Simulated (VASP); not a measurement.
Level of theory: HSE06 screened hybrid, VASP's PBE PAW potentials (set 64) (plane waves; VASP).

Input for VASP

**INCAR**
```
# general
SYSTEM    =  Zr32FO63
PREC      =  Normal
ENCUT     =  400
LREAL     =  Auto   # projection in real space or not
LASPH     =  .TRUE.   # aspherical one-centre terms
ISYM      =  0
NELECT    =  768.0

# electronic loop
EDIFF     =  1E-5   # SCF stop (eV)
NELM      =  50
NELMIN    =  4
ALGO      =  Normal   # blocked Davidson
LMAXMIX   =  4   # l cut-off of mixed one-centre charges

# smearing
ISMEAR    =  0   # Gaussian
SIGMA     =  0.05   # width (eV)

# functional
GGA       =  PE
LHFCALC   =  .TRUE.
AEXX      =  0.25
HFSCREEN  =  0.2
PRECFOCK  =  Fast

# ions
ISIF      =  0

# output
LWAVE     =  .FALSE.
LCHARG    =  .FALSE.
```

**POSCAR**
```
Zr32FO63
1
   10.3674809375     0.0000000000    -0.0163800934
    0.0000000000    10.5040183098     0.0000000000
   -1.7745294596     0.0000000000    10.5784992916
Zr O F
32 63 1
Direct
  0.3583088879   0.4830851516   0.3887934686
  0.1375063813   0.0214414225   0.1050629589
  0.1388641416   0.2275958098   0.3551662338
  0.3615067091   0.2714440361   0.1454928684
  0.3618525473   0.4786439802   0.8957176122
  0.1362051938   0.0197226016   0.6041188052
  0.1358492304   0.2287798135   0.8567026815
  0.3550395457   0.2616666869   0.6507049122
  0.3622956801   0.9773273569   0.3950991602
  0.1366289100   0.5222981082   0.1032776868
  0.1364167764   0.7294024642   0.3543575348
  0.3621373490   0.7723134859   0.1442451102
  0.3628943166   0.9773902749   0.8960223690
  0.1383926814   0.5220422504   0.6052583758
  0.1385157651   0.7286572901   0.8545035709
  0.3629503932   0.7707114606   0.6451621627
  0.8635856586   0.4774574294   0.3936490818
  0.6380380914   0.0227441234   0.1048553493
  0.6370971082   0.2293171428   0.3550937491
  0.8621309303   0.2711424189   0.1449298432
  0.8620162142   0.4784494724   0.8959453016
  0.6376616415   0.0221768606   0.6042467578
  0.6375491183   0.2295397719   0.8544863716
  0.8626219410   0.2714390206   0.6448694031
  0.8603181304   0.9790391004   0.3937579402
  0.6379118386   0.5212536829   0.1052361951
  0.6372306975   0.7282462706   0.3545112174
  0.8613524927   0.7719186959   0.1448450466
  0.8610003023   0.9789226467   0.8953314758
  0.6505105333   0.5281272292   0.6066226071
  0.6379893278   0.7282098961   0.8557519949
  0.8639318475   0.7748891049   0.6461006370
  0.0333521244   0.0842271714   0.4221168594
  0.4662326665   0.4146534107   0.0772373866
  0.4655921107   0.3360361919   0.3306251008
  0.0345809222   0.1660151281   0.1734843971
  0.2745482692   0.1287427508   0.0117538307
  0.2360399518   0.3700832773   0.4910047125
  0.2244350431   0.3800493345   0.2381014679
  0.2753656520   0.1215797489   0.2627719895
  0.0328394888   0.0846469133   0.9233981107
  0.4655112366   0.3362486537   0.8237701596
  0.0343436747   0.1656220275   0.6731794696
  0.2736495988   0.1253939655   0.5125011671
  0.2246355152   0.3715840835   0.9884851893
  0.2231980336   0.3781012924   0.7385935349
  0.2756014267   0.1225074391   0.7613941210
  0.0359796080   0.5829921744   0.4225469058
  0.4670163245   0.9153820937   0.0761748748
  0.4659177273   0.8335946655   0.3267521831
  0.0333034878   0.6659303910   0.1727524746
  0.2747700672   0.6290505596   0.0110841053
  0.2248922869   0.8693824192   0.4887279597
  0.2251469052   0.8783250534   0.2381444791
  0.2747810610   0.6216555057   0.2602838514
  0.0334269296   0.5846666494   0.9220492134
  0.4666851248   0.9150356949   0.5775023867
  0.4669326492   0.8341817374   0.8265853966
  0.0350149572   0.6666988057   0.6722408610
  0.2778799082   0.6261055024   0.5112306956
  0.2253296610   0.8717461213   0.9881878163
  0.2260209598   0.8790581864   0.7383455985
  0.2756481200   0.6211017667   0.7612773675
  0.5334960619   0.0838957814   0.4224263179
  0.9657240779   0.4157139127   0.0766483301
  0.9683097209   0.3348033572   0.3269049858
  0.5331113458   0.1662421724   0.1738066958
  0.7748111082   0.1287967001   0.0114123470
  0.7249355453   0.3736016906   0.4889051723
  0.7259805373   0.3781566865   0.2386134386
  0.7745045288   0.1218390289   0.2611819010
  0.5329653156   0.0861313374   0.9222447076
  0.9671687678   0.4153924299   0.5767246489
  0.9648738647   0.3335184836   0.8276613787
  0.5321442753   0.1690670785   0.6701676173
  0.7745851992   0.1298303245   0.5110911439
  0.7243700548   0.3712825986   0.9879913257
  0.7250018623   0.3815771207   0.7375221818
  0.7731429433   0.1227316076   0.7611163991
  0.5344273231   0.5829713029   0.4270352192
  0.9656158935   0.9158972451   0.0771673654
  0.9653897434   0.8342620287   0.3273204096
  0.5326901107   0.6640367338   0.1744858111
  0.7747885019   0.6284981051   0.0114498445
  0.7244220469   0.8720648699   0.4883135289
  0.7240045137   0.8787860067   0.2381190457
  0.7747502960   0.6212419060   0.2621639357
  0.5334298526   0.5849207804   0.9242006657
  0.9654340856   0.9169411324   0.5759915960
  0.9674850015   0.8361800472   0.8266577119
  0.5343459884   0.6612542464   0.6741074488
  0.7780482505   0.6303983292   0.5122452284
  0.7243458808   0.8716381598   0.9883272181
  0.7251855060   0.8794197947   0.7382904341
  0.7778362007   0.6236105736   0.7613153129
  0.4714747212   0.4152946524   0.5820464834
```

File KPOINTS:
```
K-points
0
Gamma
  1 1 1
```

POTCAR, in this order: Zr_sv O F (PBE.64 set). Program: vasp_gam. Read from the step before: WAVECAR.

What VASP printed:

### OUTCAR
```
 ion  position               nearest neighbor table
   1  0.358  0.483  0.389-  35 2.06  80 2.09  55 2.09  38 2.16  39 2.23  60 2.25  96 2.32   4 3.43
                            11 3.44   3 3.50  10 3.53  30 3.54  14 3.54   8 3.65
   2  0.138  0.021  0.105-  36 2.06  81 2.08  54 2.17  41 2.17  37 2.18  40 2.28  61 2.29  29 3.37
                             7 3.44   3 3.45  12 3.48   4 3.48  13 3.53   9 3.59
   3  0.139  0.228  0.355-  33 2.06  66 2.08  36 2.16  40 2.17  38 2.21  44 2.27  39 2.30  20 3.37
                             2 3.45   6 3.45   9 3.48   1 3.50   4 3.51   8 3.58
   4  0.362  0.271  0.145-  34 2.06  67 2.07  37 2.16  39 2.19  35 2.20  45 2.27  40 2.29  19 3.36
                             1 3.43   5 3.45   2 3.48  10 3.50   3 3.51   7 3.58
   5  0.362  0.479  0.896-  42 2.07  88 2.08  63 2.16  34 2.17  45 2.18  46 2.28  52 2.28  26 3.36
                             4 3.45   8 3.47  15 3.48   7 3.50  10 3.52  14 3.59
   6  0.136  0.020  0.604-  89 2.05  43 2.07  62 2.16  44 2.17  33 2.17  53 2.29  47 2.30  25 3.36
                             8 3.39   3 3.45   7 3.49  16 3.50   9 3.53  13 3.61  32 3.90
   7  0.136  0.229  0.857-  41 2.05  74 2.07  45 2.16  43 2.18  47 2.21  37 2.27  46 2.30  24 3.35
                             2 3.44   8 3.44   6 3.49   5 3.50  13 3.52   4 3.58
   8  0.355  0.262  0.651-  75 2.06  44 2.13  47 2.13  42 2.16  46 2.16  96 2.21  38 2.25  23 3.37
                             6 3.39   7 3.44   5 3.47  14 3.52   3 3.58   1 3.65
   9  0.362  0.977  0.395-  50 2.06  64 2.08  40 2.17  57 2.17  53 2.19  54 2.27  44 2.29  22 3.36
                            12 3.45  16 3.45  11 3.48   3 3.48   6 3.53   2 3.59
  10  0.137  0.522  0.103-  51 2.06  65 2.07  56 2.16  39 2.17  52 2.18  55 2.27  45 2.29  21 3.34
                            15 3.44  11 3.46  12 3.49   4 3.50   5 3.52   1 3.53
  11  0.136  0.729  0.354-  48 2.06  82 2.07  53 2.15  51 2.16  55 2.20  54 2.29  60 2.31  28 3.35
                             1 3.44  14 3.46  10 3.46   9 3.48  12 3.54  16 3.60
  12  0.362  0.772  0.144-  49 2.06  83 2.08  52 2.17  50 2.17  54 2.18  61 2.26  55 2.29  27 3.36
                            13 3.43   9 3.45   2 3.48  10 3.49  11 3.54  15 3.58
  13  0.363  0.977  0.896-  58 2.06  72 2.08  49 2.15  61 2.17  47 2.19  62 2.27  37 2.30  18 3.35
                            12 3.43  16 3.46  15 3.48   7 3.52   2 3.53   6 3.61
  14  0.138  0.522  0.605-  59 2.06  73 2.08  48 2.16  46 2.16  60 2.19  63 2.26  38 2.34  17 3.37
                            15 3.44  11 3.46  16 3.48   8 3.52   1 3.54   5 3.59
  15  0.139  0.729  0.855-  56 2.06  90 2.08  61 2.17  59 2.17  63 2.18  52 2.26  62 2.29  32 3.35
                            10 3.44  14 3.44  13 3.48   5 3.48  16 3.52  12 3.58
  16  0.363  0.771  0.645-  57 2.06  91 2.10  58 2.17  60 2.17  62 2.19  53 2.27  63 2.28  31 3.36
                             9 3.45  13 3.46  14 3.48   6 3.50  15 3.52  11 3.60
  17  0.864  0.477  0.394-  66 2.05  48 2.08  87 2.16  73 2.17  69 2.19  70 2.26  92 2.32  14 3.37
                            20 3.44  24 3.46  30 3.47  19 3.49  27 3.51  26 3.58
  18  0.638  0.023  0.105-  67 2.07  49 2.08  86 2.17  68 2.18  72 2.18  71 2.26  93 2.29  13 3.35
                            19 3.45  23 3.45  20 3.47  28 3.49  29 3.51  25 3.57
  19  0.637  0.229  0.355-  64 2.07  35 2.08  67 2.16  69 2.18  71 2.19  76 2.26  70 2.29   4 3.36
                            22 3.45  18 3.45  25 3.48  17 3.49  20 3.53  24 3.59
  20  0.862  0.271  0.145-  65 2.06  36 2.08  68 2.16  70 2.18  66 2.18  77 2.28  71 2.28   3 3.37
                            17 3.44  21 3.45  18 3.47  26 3.49  19 3.53  23 3.59
  21  0.862  0.478  0.896-  74 2.06  56 2.08  65 2.16  77 2.18  95 2.18  78 2.27  84 2.28  10 3.34
                            20 3.45  24 3.46  23 3.48  31 3.48  26 3.52  30 3.53
  22  0.638  0.022  0.604-  57 2.08  75 2.08  64 2.16  94 2.17  76 2.18  79 2.27  85 2.28   9 3.36
                            19 3.45  23 3.46  32 3.48  24 3.48  25 3.52  29 3.59
  23  0.638  0.230  0.854-  72 2.06  42 2.09  77 2.16  79 2.17  75 2.19  68 2.28  78 2.31   8 3.37
                            18 3.45  22 3.46  21 3.48  29 3.49  24 3.53  20 3.59
  24  0.863  0.271  0.645-  73 2.06  43 2.08  76 2.16  74 2.17  78 2.20  69 2.28  79 2.29   7 3.35
                            17 3.46  30 3.46  21 3.46  22 3.48  23 3.53  19 3.59
  25  0.860  0.979  0.394-  82 2.07  33 2.09  71 2.15  89 2.17  85 2.18  86 2.26  76 2.29   6 3.36
                            28 3.45  32 3.45  19 3.48  27 3.48  22 3.52  18 3.57
  26  0.638  0.521  0.105-  83 2.06  34 2.08  88 2.17  70 2.17  84 2.18  87 2.27  77 2.29   5 3.36
                            27 3.45  31 3.45  28 3.49  20 3.49  21 3.52  17 3.58
  27  0.637  0.728  0.355-  50 2.07  80 2.08  83 2.16  85 2.17  87 2.18  92 2.29  86 2.29  12 3.36
                            30 3.41  26 3.45  25 3.48  17 3.51  28 3.52  32 3.62
  28  0.861  0.772  0.145-  81 2.06  51 2.08  84 2.17  82 2.17  86 2.18  93 2.27  87 2.30  11 3.35
                            25 3.45  29 3.45  26 3.49  18 3.49  27 3.52  31 3.58
  29  0.861  0.979  0.895-  90 2.07  41 2.08  81 2.17  93 2.18  79 2.18  94 2.26  68 2.28   2 3.37
                            32 3.43  28 3.45  31 3.48  23 3.49  18 3.51  22 3.59
  30  0.651  0.528  0.607-  91 2.05  92 2.09  78 2.14  80 2.17  96 2.18  95 2.18  69 2.27  32 3.39
                            27 3.41  31 3.42  24 3.46  17 3.47  21 3.53   1 3.54
  31  0.638  0.728  0.856-  88 2.06  58 2.07  93 2.16  91 2.18  95 2.20  84 2.26  94 2.30  16 3.36
                            30 3.42  26 3.45  21 3.48  29 3.48  32 3.54  28 3.58
  32  0.864  0.775  0.646-  89 2.04  59 2.09  90 2.15  94 2.17  92 2.18  85 2.28  95 2.28  15 3.35
                            30 3.39  29 3.43  25 3.45  22 3.48  31 3.54  27 3.62   6 3.90
  33  0.033  0.084  0.422-   3 2.06  25 2.09   6 2.17
  34  0.466  0.415  0.077-   4 2.06  26 2.08   5 2.17
  35  0.466  0.336  0.331-   1 2.06  19 2.08   4 2.20
  36  0.035  0.166  0.173-   2 2.06  20 2.08   3 2.16
  37  0.275  0.129  0.012-   4 2.16   2 2.18   7 2.27  13 2.30
  38  0.236  0.370  0.491-   1 2.16   3 2.21   8 2.25  14 2.34
  39  0.224  0.380  0.238-  10 2.17   4 2.19   1 2.23   3 2.30
  40  0.275  0.122  0.263-   3 2.17   9 2.17   2 2.28   4 2.29
  41  0.033  0.085  0.923-   7 2.05  29 2.08   2 2.17
  42  0.466  0.336  0.824-   5 2.07  23 2.09   8 2.16
...
```

**OSZICAR**
```
       N       E                     dE             d eps       ncg     rms          rms(c)
DAV:   1    -0.112108323261E+04   -0.11211E+04   -0.29351E+01  1000   0.983E+00    0.148E+01
DAV:   2    -0.112080523666E+04    0.27800E+00   -0.17606E+00   968   0.283E+00    0.981E+00
DAV:   3    -0.112057188741E+04    0.23335E+00   -0.81741E-01  1064   0.160E+00    0.485E+00
DAV:   4    -0.112056136082E+04    0.10527E-01   -0.12489E-01  1128   0.529E-01    0.245E+00
DAV:   5    -0.112054895377E+04    0.12407E-01   -0.30125E-02  1060   0.262E-01    0.123E+00
DAV:   6    -0.112054711921E+04    0.18346E-02   -0.58463E-03  1016   0.115E-01    0.650E-01
DAV:   7    -0.112054645788E+04    0.66134E-03   -0.92025E-04  1284   0.534E-02    0.361E-01
DAV:   8    -0.112054631926E+04    0.13861E-03   -0.33560E-04  1044   0.325E-02    0.196E-01
DAV:   9    -0.112054630217E+04    0.17098E-04   -0.64932E-05   916   0.152E-02    0.109E-01
DAV:  10    -0.112054630742E+04   -0.52524E-05   -0.23831E-05   616   0.107E-02
   1 F= -.11205463E+04 E0= -.11205463E+04  d E =-.670609E-15
```

File OUTCAR:
```
------------------------ aborting loop because EDIFF is reached ----------------------------------------
  volume of cell :     1151.70
      direct lattice vectors                 reciprocal lattice vectors
    10.367480937  0.000000000 -0.016380093     0.096481017  0.000000000  0.016184565
     0.000000000 10.504018310  0.000000000     0.000000000  0.095201662  0.000000000
    -1.774529460  0.000000000 10.578499292     0.000149394  0.000000000  0.094556428
 POSITION                                       TOTAL-FORCE (eV/Angst)
 -----------------------------------------------------------------------------------
      3.02484      5.07434      4.10698         0.100028      0.024555     -0.020186
      1.23916      0.22522      1.10916        -0.164630     -0.005255     -0.117721
      0.80942      2.39067      3.75485        -0.180817     -0.044405     -0.153539
      3.48973      2.85125      1.53317         0.155432     -0.025375      0.088016
      2.16202      5.02769      9.46942         0.152179      0.018004      0.131346
      0.34008      0.20717      6.38844        -0.189926     -0.027504     -0.135601
     -0.11183      2.40311      9.06040        -0.181939      0.007504     -0.112184
      2.52617      2.74855      6.87767         0.109299     -0.074529      0.154212
      3.05498     10.26586      4.17362         0.162573     -0.005282      0.101735
      1.23323      5.48623      1.09028        -0.178506     -0.003921     -0.124783
      0.78548      7.66166      3.74634        -0.175382      0.014755     -0.119927
      3.49848      8.11239      1.51996         0.142928      0.000981      0.101714
      2.17228     10.26653      9.47263         0.149415     -0.016467      0.106457
      0.36073      5.48354      6.40046        -0.191114      0.021401     -0.099545
     -0.08028      7.65383      9.03710        -0.168813      0.018828     -0.094808
      2.61802      8.09557      6.81890         0.144379      0.040306      0.123567
      8.25467      5.01522      4.15007         0.184621     -0.002164      0.119614
      6.42878      0.23890      1.09876        -0.142659     -0.014237     -0.096891
      5.97497      2.40875      3.74592        -0.131623     -0.040333     -0.124523
      8.68094      2.84808      1.51902         0.179643     -0.008524      0.119812
      7.34706      5.02564      9.46364         0.186425      0.000873      0.132331
      5.53869      0.23295      6.38158        -0.147866     -0.036285     -0.128867
      5.09347      2.41109      9.02874        -0.128332     -0.007564     -0.096646
      7.79888      2.85120      6.80762         0.166650     -0.012941      0.116215
      8.22060     10.28384      4.15128         0.174592      0.007406      0.116330
      6.42679      5.47526      1.10279        -0.171313      0.017464     -0.120578
      5.97739      7.64951      3.73976        -0.144673      0.043583     -0.136983
      8.67302      8.10825      1.51813         0.170194      0.016079      0.120896
      7.33761     10.28262      9.45716         0.174440     -0.011705      0.121805
      5.66769      5.54746      6.40650        -0.074553      0.053497     -0.083744
      5.09579      7.64913      9.04212        -0.182913      0.026474     -0.105929
      7.81027      8.13945      6.82062         0.183785      0.028039      0.108084
     -0.40328      0.88472      4.46482         0.053824      0.004679      0.086172
      4.69660      4.35553      0.80942        -0.043027      0.024066     -0.082262
      4.24031      3.52973      3.48989        -0.047898      0.004525     -0.087797
      0.05066      1.74383      1.83464         0.038411      0.012865      0.086408
      2.82552      1.35232      0.11984        -0.121067      0.030710      0.011469
      1.57584      3.88736      5.19023         0.120497     -0.017261      0.029979
      1.90431      3.99205      2.51508         0.160017      0.036592      0.015639
      2.38855      1.27708      2.77522        -0.136364     -0.006861     -0.005255
     -1.29813      0.88913      9.76763         0.044298     -0.007387      0.090587
      3.36437      3.53196      8.70663        -0.051607     -0.026671     -0.101044
     -0.83852      1.73970      7.12067         0.044900      0.007127      0.093517
      1.92761      1.31714      5.41701        -0.119014      0.043297      0.034040
      0.57481      3.90313     10.45301         0.118398     -0.019077      0.014114
      1.00335      3.97158      7.80956         0.154559     -0.010917      0.005009
      1.50618      1.28682      8.04989        -0.090521      0.042485     -0.044657
     -0.37680      6.12376      4.46932         0.044896     -0.002382      0.094082
      4.70661      9.61519      0.79817        -0.061041      0.009022     -0.083777
      4.25056      8.75609      3.44892        -0.031798     -0.013330     -0.084253
      0.03872      6.99495      1.82692         0.049394      0.021707      0.087826
      2.82900      6.60756      0.11275        -0.127738      0.014092      0.002277
      1.46430      9.13201      5.16632         0.130753     -0.021926     -0.009745
      1.91161      9.22594      2.51552         0.120335      0.026628     -0.001050
      2.38691      6.52988      2.74891        -0.113105     -0.056877      0.029027
     -1.28965      6.14135      9.75335         0.034857     -0.030489      0.101073
      3.81355      9.61155      6.10146        -0.040334      0.017366     -0.096713
      3.37412      8.76226      8.73638        -0.037857     -0.026941     -0.087425
     -0.82989      7.00302      7.11073         0.050909     -0.001386      0.081933
      1.97372      6.57662      5.40350        -0.126504     -0.003411     -0.008866
      0.58253      9.15684     10.44985         0.141092     -0.022466      0.010854
      1.03305      9.23364      7.80689         0.127045      0.022771      0.001690
      1.50687      6.52406      8.04866        -0.132553     -0.033130     -0.008037
      4.78140      0.88124      4.45990         0.042360      0.003871      0.104079
      9.87611      4.36667      0.79501        -0.032991      0.020067     -0.100720
      9.45883      3.51678      3.44230        -0.060054     -0.010301     -0.070025
      5.21860      1.74621      1.82988         0.033467      0.022221      0.099249
      8.01259      1.35288      0.10803        -0.131329      0.017836     -0.001483
      6.64818      3.92432      5.16001         0.111226      0.000283      0.014863
      7.10316      3.97216      2.51228         0.119530      0.017241      0.000532
      7.56619      1.27980      2.75023        -0.122939     -0.017952     -0.000500
      3.88896      0.90473      9.74723         0.041850     -0.020505      0.085536
      9.00369      4.36329      6.08504        -0.043111      0.017825     -0.089874
      8.53460      3.50328      8.73961        -0.037366      0.007761     -0.097766
      4.32776      1.77588      7.08065         0.001847     -0.010416      0.098940
      7.12355      1.36374      5.39389        -0.132114      0.020006      0.000707
      5.75667      3.89996     10.43960         0.123509     -0.020608     -0.003956
      6.20769      4.00809      7.79000         0.122798      0.045195     -0.016684
      6.66492      1.28918      8.03881        -0.127803     -0.007724     -0.005061
      4.78288      6.12354      4.50864         0.028273     -0.020783      0.107092
      9.87407      9.62060      0.80050        -0.043494      0.004838     -0.087243
      9.42782      8.76310      3.44675        -0.024044     -0.024279     -0.098489
      5.21302      6.97505      1.83707         0.060889      0.019022      0.096257
      8.01229      6.60176      0.10843        -0.131111      0.019055     -0.011073
      6.64391      9.16019      5.15376         0.125744     -0.016645     -0.005855
      7.08355      9.23078      2.50708         0.136815      0.015678      0.000829
      7.56699      6.52554      2.76061        -0.134031     -0.027527     -0.004571
      3.89030      6.14402      9.76792         0.042908     -0.019445      0.092226
      8.98701      9.63157      6.07731        -0.024915     -0.004499     -0.068326
      8.56345      8.78325      8.72895        -0.059134     -0.022458     -0.104350
      4.34360      6.94583      7.12229         0.083900      0.022661      0.063882
      7.15741      6.62172      5.40604        -0.194445     -0.012968      0.038785
      5.75583      9.15570     10.44315         0.137640     -0.025676     -0.002505
      6.20823      9.23744      7.79813         0.127960      0.023575      0.014475
      6.71323      6.55042      8.04083        -0.164061     -0.042263     -0.046090
      3.85515      4.36226      6.14946        -0.013050      0.006235     -0.067372
 -----------------------------------------------------------------------------------
    total drift:                               -0.009388      0.005699     -0.020911
  FREE ENERGIE OF THE ION-ELECTRON SYSTEM (eV)
  ---------------------------------------------------
  free  energy   TOTEN  =     -1120.5463074178 eV

...
```
(Selected blocks of OUTCAR.)

The cell is charged, with a uniform compensating background. The supercell is sampled at Γ alone, which is coarse: total energies, pressure and levels can be off, energies of defects by several tenths of an eV.

The cell is a supercell of monoclinic ZrO2 (baddeleyite, P2_1/c) with one O replaced by F (F_O4), charge +1. The cell's shape comes from a PBE relaxation. The run is not spin-polarised, so no state with unpaired spins was tried.
